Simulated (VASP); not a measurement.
# The low-index faces of Sc, part 5 of 5

How do surface energy, work function and relaxation of Sc depend on the face?

VASP 6.6.1; PBE; plane waves and PAW (Sc_sv).

So far. Step 5 (Vacuum level and density of states, 8 atoms, face …): The vacuum level lies 3.45 eV above the Fermi level at the upper face; both faces agree, as the slab has next to no dipole. Step 6 (Relaxing the slab, 12 atoms, face Sc(10-10)): The run ended after 11 ionic steps, 0.094 eV below its first step, once the forces on the free atoms met EDIFFG = -0.03.

**7. Vacuum level and density of states, 12 atoms, face Sc(10-10)**

File INCAR:

```
SYSTEM = Sc
PREC = Normal
ENCUT = 320
EDIFF = 1E-06
NELM = 120
ISMEAR = 1
SIGMA = 0.15
LREAL = .FALSE.
ALGO = Fast
GGA = PE
NBANDS = 81
LASPH = .TRUE.
LORBIT = 11
LWAVE = .FALSE.
LCHARG = .TRUE.
KPAR = 4
IDIPOL = 3
LDIPOL = .TRUE.
DIPOL = 0.5 0.5 0.5
LVHAR = .TRUE.
LVACPOTAV = .TRUE.
NEDOS = 1500
```

File POSCAR:

```
Sc
1.0
    3.3202087953      0.0000000000      0.0000000000
    0.0000000000      5.1588569146      0.0000000000
    0.0000000000      0.0000000000     30.3353875339
Sc
12
Direct
    0.0000000000      0.0000000000      0.2487610669
    0.5000000000      0.0000000000      0.3391570330
    0.5000000000      0.5000000000      0.2819917288
    0.0000000000      0.0000000000      0.4365796979
    0.0000000000      0.5000000000      0.3727211169
    0.5000000000      0.0000000000      0.5315589415
    0.5000000000      0.5000000000      0.4684410585
    0.0000000000      0.0000000000      0.6272788831
    0.0000000000      0.5000000000      0.5634203021
    0.5000000000      0.0000000000      0.7180082712
    0.5000000000      0.5000000000      0.6608429670
    0.0000000000      0.5000000000      0.7512389331
```

File KPOINTS:

```
Automatic mesh
0
Gamma
9 6 1
0 0 0
```

The projector-augmented-wave data sets are Sc_sv (PBE family, release 64).

Launch:

```bash
mpirun -np 4 vasp_std
```

Output:

```text
[... set-up lines as in an earlier step ...]
 entering main loop
       N       E                     dE             d eps       ncg     rms          rms(c)
DAV:   1     0.239680840774E+04    0.23968E+04   -0.50621E+04  4072   0.108E+03
DAV:   2     0.106720794225E+03   -0.22901E+04   -0.22631E+04  4304   0.678E+02
DAV:   3    -0.728395330928E+02   -0.17956E+03   -0.17248E+03  5368   0.261E+02
DAV:   4    -0.840298956836E+02   -0.11190E+02   -0.10703E+02  5296   0.547E+01
DAV:   5    -0.846707642365E+02   -0.64087E+00   -0.62462E+00  5376   0.118E+01    0.196E+01
RMM:   6    -0.122457404534E+03   -0.37787E+02   -0.15359E+02  4640   0.411E+01    0.186E+01
RMM:   7    -0.768497541545E+02    0.45608E+02   -0.14960E+01  3740   0.281E+01    0.101E+01
RMM:   8    -0.734637230370E+02    0.33860E+01   -0.16800E+01  4133   0.153E+01    0.601E+00
RMM:   9    -0.729526101208E+02    0.51111E+00   -0.40267E+00  4260   0.911E+00    0.448E+00
RMM:  10    -0.739467922674E+02   -0.99418E+00   -0.39912E+00  4763   0.631E+00    0.591E+00
RMM:  11    -0.725801643091E+02    0.13666E+01   -0.83770E-01  4490   0.408E+00    0.262E+00
RMM:  12    -0.723970954363E+02    0.18307E+00   -0.66148E-01  5091   0.187E+00    0.106E+00
RMM:  13    -0.724258480646E+02   -0.28753E-01   -0.22336E-01  5221   0.134E+00    0.120E+00
RMM:  14    -0.724180810545E+02    0.77670E-02   -0.12266E-01  4637   0.120E+00    0.880E-01
RMM:  15    -0.724072593748E+02    0.10822E-01   -0.47656E-02  5114   0.545E-01    0.524E-01
RMM:  16    -0.724053384093E+02    0.19210E-02   -0.33641E-02  5362   0.339E-01    0.204E-01
RMM:  17    -0.724058997611E+02   -0.56135E-03   -0.13171E-02  5384   0.192E-01    0.562E-02
RMM:  18    -0.724067478130E+02   -0.84805E-03   -0.77905E-03  4878   0.121E-01    0.542E-02
RMM:  19    -0.724070993469E+02   -0.35153E-03   -0.35888E-03  4553   0.813E-02    0.398E-02
RMM:  20    -0.724072220095E+02   -0.12266E-03   -0.23156E-03  4641   0.687E-02    0.334E-02
RMM:  21    -0.724073628596E+02   -0.14085E-03   -0.14497E-03  4124   0.428E-02    0.137E-02
RMM:  22    -0.724075380664E+02   -0.17521E-03   -0.78303E-04  3834   0.301E-02    0.918E-03
RMM:  23    -0.724076632210E+02   -0.12515E-03   -0.57901E-04  3624   0.212E-02    0.110E-02
RMM:  24    -0.724077444075E+02   -0.81187E-04   -0.29955E-04  3618   0.160E-02    0.840E-03
RMM:  25    -0.724078402425E+02   -0.95835E-04   -0.22302E-04  3548   0.129E-02    0.261E-03
RMM:  26    -0.724078934590E+02   -0.53217E-04   -0.13445E-04  3364   0.945E-03    0.466E-03
RMM:  27    -0.724079255335E+02   -0.32074E-04   -0.91347E-05  3049   0.762E-03    0.133E-03
RMM:  28    -0.724079427110E+02   -0.17178E-04   -0.57270E-05  2860   0.632E-03    0.121E-03
RMM:  29    -0.724079496421E+02   -0.69311E-05   -0.41845E-05  2766   0.533E-03    0.103E-03
RMM:  30    -0.724079542789E+02   -0.46368E-05   -0.25391E-05  2722   0.457E-03    0.542E-04
RMM:  31    -0.724079567305E+02   -0.24516E-05   -0.19536E-05  2685   0.386E-03    0.353E-04
RMM:  32    -0.724079580008E+02   -0.12703E-05   -0.11825E-05  2594   0.330E-03    0.333E-04
RMM:  33    -0.724079588906E+02   -0.88980E-06   -0.91366E-06  2327   0.275E-03
 [... a notice as in an earlier step ...]

   1 F= -.72407959E+02 E0= -.72407659E+02  d E =-.899879E-03
```

Run time: 1.8 min. Hardware: 4 MPI ranks of AMD EPYC 9R45, shared host; peak memory 1.5 GiB.

From OUTCAR (step 7):

```text
   NELECT =     132.0000    total number of electrons

 dipolmoment           0.000000      0.000000     -0.000000 electrons x Angstroem

 E-fermi :   0.6615

 k-point     1 :       0.0000    0.0000    0.0000
  band No.  band energies     occupation
    ...
     62       0.2342      2.00042
     63       0.3851      2.02567
     64       0.4462      2.06082
     65       0.5100      2.05235
     66       0.7021      0.56064
     67       0.7765      0.03819
     68       1.0969     -0.00032
     69       1.1346     -0.00008
     70       1.3299     -0.00000
     71       1.5239     -0.00000
    ...

  Total       -1.4422126     -3.0371044     -1.7860674      0.0000000      0.0000000      0.0000000
  in kB       -4.4470441     -9.3648728     -5.5073159      0.0000000      0.0000000      0.0000000
  external PRESSURE =      -6.4397443 kB  Pullay stress =       0.0000000 kB

 POSITION                                       TOTAL-FORCE (eV/Angst)
 -----------------------------------------------------------------------------------
      0.00000      0.00000      7.54626         0.000000      0.000000      0.019940
      1.66010      0.00000     10.28846         0.000000      0.000000      0.016088
      1.66010      2.57943      8.55433         0.000000      0.000000      0.009136
      0.00000      0.00000     13.24381         0.000000      0.000000     -0.001741
      0.00000      2.57943     11.30664         0.000000      0.000000      0.027756
      1.66010      0.00000     16.12505         0.000000      0.000000     -0.009326
      1.66010      2.57943     14.21034         0.000000      0.000000      0.009326
      0.00000      0.00000     19.02875         0.000000      0.000000     -0.027756
      0.00000      2.57943     17.09157         0.000000      0.000000      0.001741
      1.66010      0.00000     21.78106         0.000000      0.000000     -0.009136
      1.66010      2.57943     20.04693         0.000000      0.000000     -0.016088
      0.00000      2.57943     22.78912         0.000000      0.000000     -0.019940
 -----------------------------------------------------------------------------------
    total drift:                                0.000000      0.000000      0.000000

  FREE ENERGIE OF THE ION-ELECTRON SYSTEM (eV)
  ---------------------------------------------------
  free  energy   TOTEN  =       -72.4079588906 eV

  energy  without entropy=      -72.4070590117  energy(sigma->0) =      -72.40765893

 vacuum level on the upper side and lower side of the slab         4.196         4.196

[... 8 parts as in an earlier step ...]

[... 9 further parts left out ...]
```

This step gave:

```yaml
electronic_cycles: 33
free_energy_toten: -72.4080 eV
energy_at_zero_smearing: -72.4077 eV
fermi_energy: 0.6615 eV
dipole_moment: 0, 0, 0 e·Å
vacuum_levels: 4.196, 4.196 eV
work_functions_of_the_upper_and_lower_face: 3.534, 3.534 eV
```

The planar average of the electrostatic potential oscillates, so the rows of the table below give means over windows of 2.87 Å about each position, cut where the curve ends. Its maxima inside the range that stand out by 2 % of the span (Å: eV): 9.4: -1.59, 12.2: -0.687, 15.2: -0.724, 18.1: -0.687, 20.9: -1.59. Its minima: 8.0: -6.32, 10.8: -6.03, 13.8: -6.38, 16.6: -6.38, 19.5: -6.03, 22.3: -6.32.

Zero at the Fermi level. Planar average of the electrostatic potential against height; means over each step:

| height (Å) | planar average of the electrostatic potential (eV) |
| --- | --- |
| 1.44 | 3.54 |
| 4.30 | 3.43 |
| 7.17 | -2.33 |
| 10.04 | -3.89 |
| 12.91 | -3.63 |
| 15.78 | -3.67 |
| 18.65 | -3.51 |
| 21.52 | -4.00 |
| 24.39 | 1.52 |
| 27.26 | 3.53 |
| 30.13 | 3.54 |

Density of states in the PAW spheres, an atom over height of the layer and energy from the Fermi level.

Values in states/eV, 22 rows by 12 columns, each cell a mean:
```
1.25 1.03 0.60 0.56 0.73 0.66 0.66 0.73 0.56 0.60 1.03 1.25
1.53 1.12 0.97 1.10 1.20 1.14 1.14 1.20 1.10 0.97 1.12 1.53
0.94 1.01 0.96 1.01 0.97 0.98 0.98 0.97 1.01 0.96 1.01 0.94
0.57 0.65 0.65 0.61 0.59 0.61 0.61 0.59 0.61 0.65 0.65 0.57
0.43 0.48 0.52 0.47 0.46 0.44 0.44 0.46 0.47 0.52 0.48 0.43
0.26 0.30 0.36 0.34 0.36 0.36 0.36 0.36 0.34 0.36 0.30 0.26
0.20 0.21 0.24 0.23 0.23 0.23 0.23 0.23 0.23 0.24 0.21 0.20
0.13 0.12 0.13 0.15 0.13 0.14 0.14 0.13 0.15 0.13 0.12 0.13
0.11 0.11 0.10 0.10 0.11 0.11 0.11 0.11 0.10 0.10 0.11 0.11
0.08 0.09 0.09 0.09 0.09 0.08 0.08 0.09 0.09 0.09 0.09 0.08
0.05 0.06 0.06 0.06 0.07 0.07 0.07 0.07 0.06 0.06 0.06 0.05
0.05 0.06 0.07 0.06 0.05 0.05 0.05 0.05 0.06 0.07 0.06 0.05
0.02 0.03 0.05 0.05 0.04 0.04 0.04 0.04 0.05 0.05 0.03 0.02
0.01 0.02 0.03 0.03 0.03 0.03 0.03 0.03 0.03 0.03 0.02 0.01
0.00 0.00 0.00 0.00 0.01 0.01 0.01 0.01 0.00 0.00 0.00 0.00
0.00 0.00 0.00 0.00 0.00 0.00 0.00 0.00 0.00 0.00 0.00 0.00
0.00 0.00 0.00 0.00 0.00 0.00 0.00 0.00 0.00 0.00 0.00 0.00
0.00 0.00 0.00 0.00 0.00 0.00 0.00 0.00 0.00 0.00 0.00 0.00
0.00 0.00 0.00 0.00 0.00 0.00 0.00 0.00 0.00 0.00 0.00 0.00
0.00 0.00 0.00 0.00 0.00 0.00 0.00 0.00 0.00 0.00 0.00 0.00
0.00 0.00 0.00 0.00 0.00 0.00 0.00 0.00 0.00 0.00 0.00 0.00
0.00 0.00 0.00 0.00 0.00 0.00 0.00 0.00 0.00 0.00 0.00 0.00
```
Columns: height of the layer (Å) from 7.5 to 22.8 (not evenly spaced); rows upwards: energy from the Fermi level (eV) from -7.9 to 0.5.

Valence density in the ca plane at fractional y = 0.000, with atoms of Sc within 0.2 Å of it. It is the smooth field of the valence electrons, not physical close to the nuclei.

Ten steps, logarithmic in the rise over the least value, from '0' (0.0 e/Å³) to '9' (9.1 e/Å³), each cell a mean:
```
13689852111111111369984211111111000000000000
12467531112332211246753211233211000000000000
11233221124676311123322123576521000000000000
11111111236998521111122224799731000000000000
11111111237998521111112225899741000000000000
11122221125887421112222224688631000000000000
11345421113554211135542112455311000000000000
12588742111222111258874211122111000000000000
13799852111111112379985211111111000000000000
```
Columns run along c (16.0 Å, from fractional 0.39 to 0.92 of the cell), rows up along a (3.3 Å). Atoms in or near the plane, at fractional coordinates: Sc at (0.44, 0.00), Sc at (0.53, 0.50), Sc at (0.63, 0.00), Sc at (0.72, 0.50).

The map of layer states is cut here 0.5 eV above the Fermi level, so it leaves out the states above that.

The vacuum level lies 3.53 eV above the Fermi level at the upper face; both faces agree, as the slab has next to no dipole.

The program found no field-free point at its default tolerance, but its printed level agrees with the flat part of the planar average.

On this mesh the fine structure of the density of states is sampling noise, and high empty states may be cut by the number of bands.

**8. The faces side by side**

This step: surfaces of a metal, PBE; plane waves and PAW (VASP 6.6.1).

Derived from the runs above.

Symmetric slabs, all atoms free. All faces:

```
     face  layers  area a surface atom (Å²)  work function (eV)  surface energy as cut (J/m²)  surface energy relaxed (J/m²)  change of the top spacing (%)
 Sc(0001)       8                     9.547               3.449                          1.28                          1.271                          -2.46
Sc(10-10)      12                     17.13               3.534                         1.245                          1.201                           5.18
```

Each surface energy is the slab's energy less its number of atoms times the bulk energy of -6.2480 eV, over twice the cell's area.

**9. What came out**

```
Sc(0001)  : 1.27 J/m², 3.45 eV
Sc(10-10) : 1.20 J/m², 3.53 eV
```

The cheapest face is Sc(10-10) at 1.20 J/m², against 1.27 for Sc(0001). The work functions are 3.53 eV for Sc(10-10) and 3.45 eV for Sc(0001). The densest face does not have the highest work function here, against the usual rule. The densest face is not the cheapest here. The top spacing changes by -2.5 % on Sc(0001) and +5.2 % on Sc(10-10). Of the two ends of the prism face, the one with the short outer spacing was run. One thickness was run for each face, and bulk and slab meshes don't match, which leaves some hundredths of a J/m². The cells are 1 × 1 and can't reconstruct.

[Lines on the potential files, build, host, timing and source positions are cut from VASP's logs without a mark.]

[Logs are printed without paths, hosts, clocks, repeated set-up lines and the standing remarks that a program may print on its own settings, such as how far it seeks lower states.]

[Hosts, paths, dates, database ids (printed as entryN), source tags and the programs' standing remarks are cut or masked in the printed files.]

[Runs that stopped without an error message from VASP are left out.]

[In band tables of VASP the shares of atoms and orbitals are scaled to a sum of 1 inside the atoms' spheres.]
